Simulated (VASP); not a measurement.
A convergence study with VASP on MgO (rock salt): one setting is varied, all else stays as given below, so the limit is that of these other settings.

```
MgO
1.0
    0.00000     2.10500     2.10500
    2.10500     0.00000     2.10500
    2.10500     2.10500     0.00000
Mg O
1 1
Direct
  0.00000   0.00000   0.00000
  0.50000   0.50000   0.50000
```

These are PBE GGA, VASP's PBE PAW potentials (set 64) (plane waves; VASP 6.6.1) values and carry that method's errors. The tightest run used: 700 eV cut-off, 9×9×9 Γ-centred mesh, Gaussian smearing of 0.010 eV, potentials Mg O.

Problem. The settings run are ENCUT = 300; ENCUT = 400; ENCUT = 500; ENCUT = 600; ENCUT = 700. From which on does the highest Γ mode (the transverse optical one, as LO–TO splitting is left out) stay within 5 cm⁻¹ of the tightest run?

Solution. From ENCUT = 400 on: it is off by 0.1 there and by no more than 5 in any finer run, while ENCUT = 300 is off by 5.1. That is a narrow miss: the finer runs still scatter by 1.3 among themselves, so the near-perfect match at ENCUT = 400 is partly luck.
```
setting      mean ε∞  highest Γ mode (cm⁻¹)  plane waves  difference judged (cm⁻¹)
-----------  -------  ---------------------  -----------  ------------------------
ENCUT = 300     3.09                  400.7          229                       5.1
ENCUT = 400     3.12                  395.7          347                       0.1
ENCUT = 500     3.13                  396.9          495                       1.3
ENCUT = 600     3.13                  396.9          634                       1.3
ENCUT = 700     3.13                  395.6          801                       0.0
```

The compound is MgO in the rock salt structure. The cell was not relaxed at this level.
